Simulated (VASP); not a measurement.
Given:

```xyz
1
Lattice="-1.8689 1.8689 1.8689 1.8689 -1.8689 1.8689 1.8689 1.8689 -1.8689" Properties=species:S:1:pos:R:3 pbc="T T T"
Cs     0.0000     0.0000     0.0000
```

Calculation: PBE GGA, VASP's PBE PAW potentials (set 64) (plane waves; VASP). Run with 500 eV cut-off, 14×14×14 Γ-centred mesh, first-order Methfessel-Paxton smearing of 0.10 eV, potentials Cs_sv.

Energy and stress use the plane-wave basis of the starting cell.

Question: The ions, cell shape and volume at an external pressure of 45.0 GPa are relaxed. Which structure does the run end with?

Answer: 
```xyz
1
Lattice="-1.8074 1.8074 1.8074 1.8074 -1.8074 1.8074 1.8074 1.8074 -1.8074" Properties=species:S:1:pos:R:3 pbc="T T T"
Cs     0.0000     0.0000     0.0000
```
Space group Im-3m (229), at a tolerance of 0.03 Å.

Question: How do energy and volume change from the first to the last step?

Answer: The energy (σ→0) changes by +575.1 meV/atom and the volume by -9.6 %, in 5 ionic steps.

The crystal is Cs in the bcc structure, which is hypothetical at this pressure: real caesium leaves bcc for other phases at far lower pressures. This run relaxes it under an external pressure of 45 GPa. Symmetry was kept, so distortions that lower it aren't found.
